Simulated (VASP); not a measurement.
Calculation: rev-vdW-DF2, VASP's PBE PAW potentials (set 64) (plane waves; VASP).

The input files of a VASP run:

KPOINTS:
```
Automatic
0
Gamma
 15 15 15
0 0 0
```

### POSCAR
```
VN
1
    0.0000000000     2.0907817902     2.0907817902
    2.0907817902     0.0000000000     2.0907817902
    2.0907817902     2.0907817902     0.0000000000
V N
1 1
Direct
  0.0000000000   0.0000000000   0.0000000000
  0.5000000000   0.5000000000   0.5000000000
```

**INCAR**
```
AGGAC = 0.0
ALGO = Normal
EDIFF = 1E-7
ENCUT = 520
GGA = MK
ISIF = 2
ISMEAR = 1
LASPH = .TRUE.
LCHARG = .FALSE.
LMAXMIX = 4
LREAL = .FALSE.
LUSE_VDW = .TRUE.
LWAVE = .FALSE.
NELM = 100
PARAM1 = 0.1234568
PARAM2 = 0.7114
PREC = Accurate
SIGMA = 0.1
SYSTEM = VN
ZAB_VDW = -1.8867
```

POTCAR, in this order: V_sv N (PBE.64 set). Program: vasp_std.

Output

File OSZICAR:
```
       N       E                     dE             d eps       ncg     rms          rms(c)
DAV:   1     0.152365376221E+03    0.15237E+03   -0.10095E+04  3125   0.157E+03
DAV:   2    -0.127159456251E+02   -0.16508E+03   -0.16009E+03  3355   0.424E+02
DAV:   3    -0.209109796590E+02   -0.81950E+01   -0.80472E+01  3416   0.943E+01
DAV:   4    -0.210565016146E+02   -0.14552E+00   -0.14537E+00  3605   0.114E+01
DAV:   5    -0.210584185915E+02   -0.19170E-02   -0.19169E-02  3459   0.118E+00    0.277E+01
DAV:   6    -0.170668381704E+02    0.39916E+01   -0.34429E+01  3911   0.728E+01    0.107E+01
DAV:   7    -0.158499798778E+02    0.12169E+01   -0.10268E+01  3652   0.392E+01    0.903E+00
DAV:   8    -0.156800627250E+02    0.16992E+00   -0.81917E-01  3365   0.133E+01    0.140E+00
DAV:   9    -0.156734427041E+02    0.66200E-02   -0.32090E-02  3280   0.238E+00    0.440E-01
DAV:  10    -0.156713177807E+02    0.21249E-02   -0.50136E-03  4278   0.995E-01    0.335E-01
DAV:  11    -0.156709283854E+02    0.38940E-03   -0.39029E-03  3150   0.864E-01    0.186E-01
DAV:  12    -0.156708397241E+02    0.88661E-04   -0.19464E-04  3120   0.214E-01    0.920E-02
DAV:  13    -0.156708141149E+02    0.25609E-04   -0.12573E-04  3200   0.147E-01    0.481E-03
DAV:  14    -0.156708139594E+02    0.15552E-06   -0.27235E-06  3130   0.169E-02    0.434E-03
DAV:  15    -0.156708139446E+02    0.14732E-07   -0.23011E-07  2940   0.507E-03
   1 F= -.15670814E+02 E0= -.15670395E+02  d E =-.125811E-02
```

### OUTCAR
```
------------------------ aborting loop because EDIFF is reached ----------------------------------------
  FORCE on cell =-STRESS in cart. coord.  units (eV):
  Direction    XX          YY          ZZ          XY          YZ          ZX
  --------------------------------------------------------------------------------------
  Total       -1.9345742     -1.9345742     -1.9345742     -0.0000000     -0.0000000      0.0000000
  in kB     -169.5664207   -169.5664207   -169.5664207     -0.0000000     -0.0000000      0.0000000
  external PRESSURE =    -169.5664207 kB  Pullay stress =       0.0000000 kB
  volume of cell :       18.28
      direct lattice vectors                 reciprocal lattice vectors
     0.000000000  2.090781790  2.090781790    -0.239144995  0.239144995  0.239144995
     2.090781790  0.000000000  2.090781790     0.239144995 -0.239144995  0.239144995
     2.090781790  2.090781790  0.000000000     0.239144995  0.239144995 -0.239144995
  FREE ENERGIE OF THE ION-ELECTRON SYSTEM (eV)
  ---------------------------------------------------
  free  energy   TOTEN  =       -15.6708139446 eV

  energy  without entropy=      -15.6695558356  energy(sigma->0) =      -15.67039457
```
(Selected blocks of OUTCAR.)

The compound is VN in the rock salt structure, which distorts at low temperature. This cell is one point of a volume scan, at 1.06 of the reference volume. The run is not spin-polarised, so no magnetic state was tried. VASP warned that the highest band is occupied, so more bands are needed.
